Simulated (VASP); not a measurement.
# ZrWN (an interface model) in VASP: further runs

Runs on ZrWN (an interface model). Level: PBEsol. Tasks: single point.

Everything below comes from runs of VASP 6.6.1. Logs are shortened: lines on timing, memory, paths and dates and some standing lists are left out, and cuts for length are marked.

### Step 1. Starting point

The cell holds a interface, 12 atoms: a = 3.219 Å, b = 3.219 Å, c = 25.780 Å, α = 90.00°, β = 90.00°, γ = 90.00°.

The cell was built by a generator and needn't be a form met in nature.

### Step 2. Single point, PBEsol

File INCAR:

```
PREC = Accurate
ENCUT = 520
EDIFF = 1E-6
ISMEAR = 1
SIGMA = 0.1
LREAL = F
LASPH = T
NELM = 100
ALGO = Fast
ISIF = 2
LWAVE = F
LCHARG = F
LDIPOL = T
IDIPOL = 3
DIPOL = 0.5 0.5 0.462
GGA = PS
NBANDS = 74
```

File KPOINTS:

```
regular mesh
0
Gamma
  10 10 1
```

File POSCAR:

```
ZrWN
1.0
    3.2193440218      0.0000000000      0.0000000000
    0.0000000000      3.2193440218      0.0000000000
    0.0000000000      0.0000000000     25.7803644936
Zr N W
4 4 4
Direct
    0.0000000000      0.0000000000      0.2327352665
    0.5000000000      0.5000000000      0.3192299600
    0.0000000000      0.0000000000      0.4075568020
    0.5000000000      0.5000000000      0.4983279680
    0.5000000000      0.5000000000      0.2327352665
    0.0000000000      0.0000000000      0.3169626282
    0.5000000000      0.5000000000      0.4085013666
    0.0000000000      0.0000000000      0.4920174986
    0.0000000000      0.0000000000      0.5738449131
    0.5000000000      0.5000000000      0.6285804480
    1.0000000000      0.0000000000      0.6934491793
    0.5000000000      0.5000000000      0.7444204156
```

Potentials or basis: VASP PAW PBE potentials, release 64 (Zr_sv, N, W_sv).

On the command line:

```sh
cat potpaw_PBE.64/Zr_sv/POTCAR potpaw_PBE.64/N/POTCAR potpaw_PBE.64/W_sv/POTCAR > POTCAR
mpirun -np 1 vasp_std > vasp.out
```

OUTCAR:

```text
PREC = Accurate
   ENCUT = 520
   EDIFF = 1E-6
   ISMEAR = 1
   LREAL = F
   LASPH = T
   NELM = 100
   ISIF = 2
   GGA = PS

 ion  position               nearest neighbor table
   1  0.000  0.000  0.233-   6 2.17   5 2.28   5 2.28   5 2.28   5 2.28   2 3.19   2 3.19   2 3.19
                             2 3.19
   2  0.500  0.500  0.319-   5 2.23   6 2.28   6 2.28   6 2.28   6 2.28   7 2.30   1 3.19   1 3.19
                             1 3.19   1 3.19   3 3.22   3 3.22   3 3.22   3 3.22
   3  0.000  0.000  0.408-   8 2.18   7 2.28   7 2.28   7 2.28   7 2.28   6 2.34   2 3.22   2 3.22
                             2 3.22   2 3.22   4 3.26   4 3.26   4 3.26   4 3.26
   4  0.500  0.500  0.498-   8 2.28   8 2.28   8 2.28   8 2.28   7 2.32   9 3.00   9 3.00   9 3.00
                             9 3.00   3 3.26   3 3.26   3 3.26   3 3.26  10 3.36
   5  0.500  0.500  0.233-   2 2.23   1 2.28   1 2.28   1 2.28   1 2.28
   6  0.000  0.000  0.317-   1 2.17   2 2.28   2 2.28   2 2.28   2 2.28   3 2.34
   7  0.500  0.500  0.409-   3 2.28   3 2.28   3 2.28   3 2.28   2 2.30   4 2.32
   8  0.000  0.000  0.492-   9 2.11   3 2.18   4 2.28   4 2.28   4 2.28   4 2.28
   9  0.000  0.000  0.574-   8 2.11  10 2.68  10 2.68  10 2.68  10 2.68   4 3.00   4 3.00   4 3.00
                             4 3.00  11 3.08
  10  0.500  0.500  0.629-   9 2.68   9 2.68   9 2.68   9 2.68  11 2.82  11 2.82  11 2.82  11 2.82
                            12 2.99   4 3.36
  11  0.000  0.000  0.693-  12 2.63  12 2.63  12 2.63  12 2.63  10 2.82  10 2.82  10 2.82  10 2.82
                             9 3.08
  12  0.500  0.500  0.744-  11 2.63  11 2.63  11 2.63  11 2.63  10 2.99

  LATTYP: Found a simple tetragonal cell.
 ALAT       =     3.2193440218
 C/A-ratio  =     8.0079557571

  Lattice vectors:

 A1 = (   3.2193440218,   0.0000000000,   0.0000000000)
 A2 = (   0.0000000000,   3.2193440218,   0.0000000000)
 A3 = (   0.0000000000,   0.0000000000,  25.7803644936)

Analysis of symmetry for initial positions (statically):
=====================================================================
 Subroutine PRICEL returns:
 Original cell was already a primitive cell.

 Routine SETGRP: Setting up the symmetry group for a
 simple tetragonal supercell.

 Subroutine GETGRP returns: Found  8 space group operations
 (whereof  8 operations were pure point group operations)
 out of a pool of 16 trial point group operations.

The static configuration has the point symmetry C_4v.

Analysis of symmetry for dynamics (positions and initial velocities):
=====================================================================
 Subroutine PRICEL returns:
 Original cell was already a primitive cell.

 Routine SETGRP: Setting up the symmetry group for a
 simple tetragonal supercell.

 Subroutine GETGRP returns: Found  8 space group operations
 (whereof  8 operations were pure point group operations)
 out of a pool of 16 trial point group operations.

[... 144 lines left out ...]
   IVDW    =     0    specifies the selected vdW correction
   LEPSILON=     F    determine dielectric tensor
   LRPA    =     F    only Hartree local field effects (RPA)
 non-spin polarized calculation
 RMM-DIIS sequential band-by-band and
 Methfessel and Paxton  Order N= 1 SIGMA  =   0.10
  energy-cutoff  :      520.00
  volume of cell :      267.19
 maximum number of plane-waves:      7272
 NGX is ok and might be reduce to    24
   NGX = 11   NGY = 11   NGZ = 95

 dipolmoment           0.000000      0.000000     -0.035225 electrons x Angstroem

 number of electron     123.9999985 magnetization

 dipolmoment           0.000000      0.000000      0.129274 electrons x Angstroem

 Free energy of the ion-electron system (eV)
  ---------------------------------------------------
  ext. energy  EPLUGINS =         0.00000000
  ---------------------------------------------------
  free energy    TOTEN  =      -137.32855422 eV

  energy without entropy =     -137.32796588  energy(sigma->0) =     -137.32835811

 E-fermi :   5.6890     XC(G=0):  -8.5865

 val. band max:        5.6663393321   @ k =   0.5000   0.3000   0.0000
 cond. band min:       5.7143044946   @ k =   0.0000   0.0000   0.0000
 fundamental gap:      0.0479651624
 Fermi energy:         5.6890348757

 k-point     1 :       0.0000    0.0000    0.0000
  band No.  band energies     occupation
      1     -68.0894      2.00000
      2     -68.0246      2.00000
      3     -67.8534      2.00000
      4     -67.8032      2.00000
      5     -43.9156      2.00000
      6     -43.6986      2.00000
[... 1606 lines left out ...]
     73       9.0440      0.00000
     74       9.1012      0.00000

------------------------ aborting loop because EDIFF is reached ----------------------------------------

 vacuum level on the upper side and lower side of the slab       (xc-potential included)         0.568        -1.568

  FORCE on cell =-STRESS in cart. coord.  units (eV):
  Direction    XX          YY          ZZ          XY          YZ          ZX
  --------------------------------------------------------------------------------------
  -------------------------------------------------------------------------------------
  Total       -6.2204566     -6.2204566      0.4034677      0.0000000      0.0000000     -0.0000000
  in kB      -37.3000160    -37.3000160      2.4193324      0.0000000      0.0000000     -0.0000000
  external PRESSURE =     -24.0602332 kB  Pullay stress =       0.0000000 kB

 VOLUME and BASIS-vectors are now :
 -----------------------------------------------------------------------------
  energy-cutoff  :      520.00
  volume of cell :      267.19
      direct lattice vectors                 reciprocal lattice vectors
     3.219344022  0.000000000  0.000000000     0.310622286  0.000000000  0.000000000
     0.000000000  3.219344022  0.000000000     0.000000000  0.310622286  0.000000000
     0.000000000  0.000000000 25.780364494     0.000000000  0.000000000  0.038789211

 POSITION                                       TOTAL-FORCE (eV/Angst)
 -----------------------------------------------------------------------------------
      0.00000      0.00000      6.00000        -0.000000      0.000000      1.260754
      1.60967      1.60967      8.22986         0.000000      0.000000      0.002349
      0.00000      0.00000     10.50696         0.000000     -0.000000     -0.008031
      1.60967      1.60967     12.84708         0.000000      0.000000      0.008188
      1.60967      1.60967      6.00000         0.000000     -0.000000     -1.297513
      0.00000      0.00000      8.17141         0.000000      0.000000      0.009914
      1.60967      1.60967     10.53131         0.000000      0.000000      0.000292
      0.00000      0.00000     12.68439         0.000000      0.000000     -0.043868
      0.00000      0.00000     14.79393         0.000000      0.000000      0.015463
      1.60967      1.60967     16.20503        -0.000000      0.000000      0.015504
      0.00000      0.00000     17.87737        -0.000000      0.000000     -0.014990
      1.60967      1.60967     19.19143         0.000000     -0.000000      0.051937
 -----------------------------------------------------------------------------------
    total drift:                                0.000000     -0.000000     -0.003015

  FREE ENERGIE OF THE ION-ELECTRON SYSTEM (eV)
  ---------------------------------------------------
  free  energy   TOTEN  =      -137.3285542236 eV

  energy  without entropy=     -137.3279658805  energy(sigma->0) =     -137.32835811

 vacuum level on the upper side and lower side of the slab         9.384         7.201
```

Run time: 26 min. Hardware: 1 thread of Intel Xeon Platinum 8488C (Sapphire Rapids), shared host; peak memory 0.53 GiB.

Results:

- Free energy: -137.3286 eV
- Largest force: 1.298 eV/Å
- Band gap on the k mesh: none (metal or under the smearing width)

Forces on the atoms (eV/Å):
```
Zr   0.000  0.000  1.261
Zr   0.000  0.000  0.002
Zr   0.000  0.000 -0.008
Zr   0.000  0.000  0.008
N    0.000  0.000 -1.298
N    0.000  0.000  0.010
N    0.000  0.000  0.000
N    0.000  0.000 -0.044
W    0.000  0.000  0.015
W    0.000  0.000  0.016
W    0.000  0.000 -0.015
W    0.000  0.000  0.052
```

Caveat: the PAW data sets were made with another functional, which shifts forces and pressure a little.

### Step 3. Single point, PBEsol

File INCAR:

```
SYSTEM = ZrWN
PREC     = Accurate       ! precision mode
ENCUT    = 520            ! plane-wave cutoff, eV
EDIFF    = 1E-6           ! SCF threshold, eV
ISMEAR   = 1              ! smearing method
SIGMA    = 0.1            ! smearing width, eV
LREAL    = .FALSE.        ! projectors in reciprocal space
LASPH    = .TRUE.         ! aspherical terms in the spheres
NELM     = 100            ! most SCF steps
ALGO     = Fast           ! electronic algorithm
ISIF     = 2              ! what is computed and relaxed
LWAVE    = .FALSE.        ! write WAVECAR
LCHARG   = .FALSE.        ! write CHGCAR
LDIPOL   = .TRUE.       
IDIPOL   = 3            
DIPOL    = 0.5 0.5 0.462
GGA      = PS             ! functional
NBANDS   = 74             ! bands
```

File KPOINTS:

```
Automatic mesh
0
G
  7 7 1
  0 0 0
```

File POSCAR:

```
ZrWN
1.0
    3.2193440218      0.0000000000      0.0000000000
    0.0000000000      3.2193440218      0.0000000000
    0.0000000000      0.0000000000     25.7803644936
Zr N W
4 4 4
Direct
    0.0000000000      0.0000000000      0.2327352665
    0.5000000000      0.5000000000      0.3191122798
    0.0000000000      0.0000000000      0.4066629054
    0.5000000000      0.5000000000      0.4978990977
    0.5000000000      0.5000000000      0.2327352665
    0.0000000000      0.0000000000      0.3166354544
    0.5000000000      0.5000000000      0.4083278663
    0.0000000000      0.0000000000      0.4914176730
    0.0000000000      0.0000000000      0.5735082562
    0.5000000000      0.5000000000      0.6279903770
    1.0000000000      0.0000000000      0.6931499576
    0.5000000000      0.5000000000      0.7440096667
```

Potentials or basis: VASP PAW PBE potentials, release 64 (Zr_sv, N, W_sv).

On the command line:

```sh
cat potpaw_PBE.64/Zr_sv/POTCAR potpaw_PBE.64/N/POTCAR potpaw_PBE.64/W_sv/POTCAR > POTCAR
mpirun -np 1 vasp_std > vasp.out
```

Wall time 14 min (1 thread of Intel Xeon Platinum 8488C (Sapphire Rapids), shared host); peak memory 0.43 GiB.

Results (log left out):

```yaml
Free_energy: -137.3134 eV
Largest_force: 1.323 eV/Å
Band_gap_on_the_k_mesh: none (metal or under the smearing width)
```

Forces on the atoms (eV/Å):
```
Zr   0.000  0.000  1.283
Zr   0.000  0.000  0.008
Zr   0.000  0.000 -0.010
Zr   0.000  0.000  0.006
N    0.000  0.000 -1.323
N    0.000  0.000  0.004
N    0.000  0.000 -0.002
N    0.000  0.000 -0.018
W    0.000  0.000  0.015
W    0.000  0.000  0.009
W    0.000  0.000 -0.025
W    0.000  0.000  0.054
```

Levels at points of the mesh, in eV from the Fermi level:
```csv
k point,band 60,band 61,band 62,band 63,band 64,band 65
"(0.00, 0.00, 0.00)",-0.65,-0.65,-0.39,-0.39,-0.10,0.06
```

Caveat: the PAW data sets were made with another functional, which shifts forces and pressure a little.
